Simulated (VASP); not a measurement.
Output of a VASP run:

OSZICAR:
```
       N       E                     dE             d eps       ncg     rms          rms(c)
DAV:   1    -0.160710910982E+03   -0.16071E+03   -0.52852E-03  3848   0.109E+00    0.572E-01
DAV:   2    -0.160816765515E+03   -0.10585E+00   -0.32391E-01  3216   0.828E+00    0.374E+00
DAV:   3    -0.160712642750E+03    0.10412E+00   -0.22467E-01  3112   0.735E+00    0.936E-01
DAV:   4    -0.160708264502E+03    0.43782E-02   -0.15565E-02  3278   0.158E+00    0.181E-01
DAV:   5    -0.160708558995E+03   -0.29449E-03   -0.26417E-03  2680   0.412E-01    0.123E-01
DAV:   6    -0.160708522765E+03    0.36230E-04   -0.57049E-04  2512   0.294E-01    0.311E-02
DAV:   7    -0.160708525546E+03   -0.27803E-05   -0.93746E-05  2520   0.772E-02    0.242E-02
DAV:   8    -0.160708525071E+03    0.47451E-06   -0.27267E-05  2416   0.451E-02    0.488E-03
DAV:   9    -0.160708525185E+03   -0.11438E-06   -0.21567E-06  1418   0.152E-02
   1 F= -.16070853E+03 E0= -.16070338E+03  d E =-.154489E-01
```

OUTCAR:
```
------------------------ aborting loop because EDIFF is reached ----------------------------------------
  FORCE on cell =-STRESS in cart. coord.  units (eV):
  Direction    XX          YY          ZZ          XY          YZ          ZX
  --------------------------------------------------------------------------------------
  Total       -7.6837262     -7.6837232     -2.0589980      0.0000000      0.0000000      0.0000000
  in kB      -19.8373529    -19.8373452     -5.3157893      0.0000000      0.0000000      0.0000000
  external PRESSURE =     -14.9968292 kB  Pullay stress =       0.0000000 kB
  volume of cell :      620.58
      direct lattice vectors                 reciprocal lattice vectors
     4.958014080  0.000000000  0.000000000     0.201693659  0.116447911  0.000000000
    -2.479007040  4.293765305  0.000000000     0.000000000  0.232895822  0.000000000
     0.000000000  0.000000000 29.150948165     0.000000000  0.000000000  0.034304202
 POSITION                                       TOTAL-FORCE (eV/Angst)
 -----------------------------------------------------------------------------------
      0.00000      0.00000      8.52822        -0.000000     -0.000000      0.012513
     -0.00000      2.86251     10.50614        -0.000000     -0.000000      0.000821
      2.47901      1.43125     12.55121         0.000000     -0.000000      0.009153
      0.00000      0.00000     14.57547         0.000000     -0.000000      0.000000
     -0.00000      2.86251     16.59974        -0.000000     -0.000000     -0.009153
      2.47901      1.43125     18.64481         0.000000     -0.000000     -0.000821
      0.00000      0.00000     20.62273         0.000000     -0.000000     -0.012513
      1.22741      2.15386      8.51379         0.000438     -0.000253     -0.004318
     -0.00000      4.27980      8.51379         0.000000      0.000505     -0.004318
     -1.22741      2.15386      8.51379        -0.000438     -0.000253     -0.004318
      3.71499      0.71766     10.52372        -0.003254      0.001879      0.012168
      2.47900      2.85845     10.52372        -0.000000     -0.003757      0.012168
      1.24302      0.71766     10.52372         0.003254      0.001879      0.012168
     -1.23799      3.57726     12.54547        -0.008543      0.004933     -0.002388
      0.00000      1.43300     12.54547         0.000000     -0.009865     -0.002388
      1.23800      3.57726     12.54547         0.008543      0.004933     -0.002388
      1.23950      2.14688     14.57547         0.000000     -0.000000      0.000000
      2.47901      0.00000     14.57547         0.000000     -0.000000      0.000000
     -1.23950      2.14688     14.57547         0.000000     -0.000000      0.000000
      3.71700      0.71650     16.60548         0.008543     -0.004933      0.002388
      2.47900      2.86077     16.60548        -0.000000      0.009865      0.002388
      1.24101      0.71650     16.60548        -0.008543     -0.004933      0.002388
     -1.23599      3.57611     18.62723         0.003254     -0.001879     -0.012168
      0.00000      1.43531     18.62723         0.000000      0.003757     -0.012168
      1.23599      3.57611     18.62723        -0.003254     -0.001879     -0.012168
      1.25159      2.13990     20.63716        -0.000438      0.000253      0.004318
      2.47901      0.01396     20.63716         0.000000     -0.000505      0.004318
      3.70642      2.13990     20.63716         0.000438      0.000253      0.004318
 -----------------------------------------------------------------------------------
    total drift:                               -0.000000      0.000000      0.000000
  FREE ENERGIE OF THE ION-ELECTRON SYSTEM (eV)
  ---------------------------------------------------
  free  energy   TOTEN  =      -160.7085251854 eV

  energy  without entropy=     -160.6930762799  energy(sigma->0) =     -160.70337555

 total charge

# of ion       s       p       d       tot
------------------------------------------
    1        0.762   0.798   0.000   1.560
    2        0.728   0.822   0.000   1.550
    3        0.727   0.824   0.000   1.551
    4        0.728   0.821   0.000   1.549
    5        0.727   0.824   0.000   1.551
    6        0.728   0.822   0.000   1.550
    7        0.762   0.798   0.000   1.560
    8        0.469   0.441   8.389   9.299
    9        0.469   0.441   8.389   9.299
   10        0.469   0.441   8.389   9.299
   11        0.485   0.566   8.417   9.467
   12        0.485   0.566   8.417   9.467
   13        0.485   0.566   8.417   9.467
   14        0.483   0.567   8.408   9.458
   15        0.483   0.567   8.408   9.458
   16        0.483   0.567   8.408   9.458
...
```
(Selected blocks of OUTCAR.)

POSCAR:
```
Ni3Si(111) slab
1
    4.9580140796     0.0000000000     0.0000000000
   -2.4790070398     4.2937653046     0.0000000000
    0.0000000000     0.0000000000    29.1509481651
Si Ni
7 21
Direct
  0.0000000000   1.0000000000   0.2925536317
  0.3333330000   0.6666670000   0.3604048123
  0.6666670000   0.3333330000   0.4305591893
  0.0000000000   1.0000000000   0.5000000000
  0.3333330000   0.6666670000   0.5694408107
  0.6666670000   0.3333330000   0.6395951877
  0.0000000000   1.0000000000   0.7074463683
  0.4983741938   0.5016258062   0.2920588023
  0.4983741938   0.9967483876   0.2920588023
  0.0032516124   0.5016258062   0.2920588023
  0.8328602552   0.1671397448   0.3610076561
  0.8328602552   0.6657215104   0.3610076561
  0.3342784896   0.1671397448   0.3610076561
  0.1668699845   0.8331300155   0.4303623949
  0.1668699845   0.3337389691   0.4303623949
  0.6662610309   0.8331300155   0.4303623949
  0.5000000000   0.5000000000   0.5000000000
  0.5000000000   1.0000000000   0.5000000000
  0.0000000000   0.5000000000   0.5000000000
  0.8331300155   0.1668699845   0.5696376051
  0.8331300155   0.6662610309   0.5696376051
  0.3337389691   0.1668699845   0.5696376051
  0.1671397448   0.8328602552   0.6389923439
  0.1671397448   0.3342784896   0.6389923439
  0.6657215104   0.8328602552   0.6389923439
  0.5016258062   0.4983741938   0.7079411977
  0.5016258062   0.0032516124   0.7079411977
  0.9967483876   0.4983741938   0.7079411977
```

Problem. Reconstruct the remaining input files.

Solution. One answer among several that fit: the input of the run itself, PBE GGA, plane waves, VASP's PBE PAW potentials (set 64).

**INCAR**
```
! general
SYSTEM  = Ni3Si(111) slab
PREC    = Normal
ENCUT   = 400
LREAL   = Auto
LASPH   = .True.

! electronic loop
EDIFF   = 1E-6
NELM    = 100
NELMIN  = 4
ALGO    = Normal
LMAXMIX = 4

! smearing
ISMEAR  = 1
SIGMA   = 0.1

! functional
GGA     = PE

! output
LWAVE   = .False.
LCHARG  = .False.
LORBIT  = 11
LVHAR   = .True.

! other
LDIPOL  = .True.
IDIPOL  = 3
DIPOL   = 0.5 0.5 0.5
```

**KPOINTS**
```
Automatic mesh
0
Gamma
7 7 1
0 0 0
```

POTCAR, in this order: Si Ni (PBE.64 set). Program: vasp_std. Read from the step before: WAVECAR.

The cell is a thin slab with vacuum, built from Ni3Si (L1_2): (111) face. The run is not spin-polarised, so no magnetic state was tried.
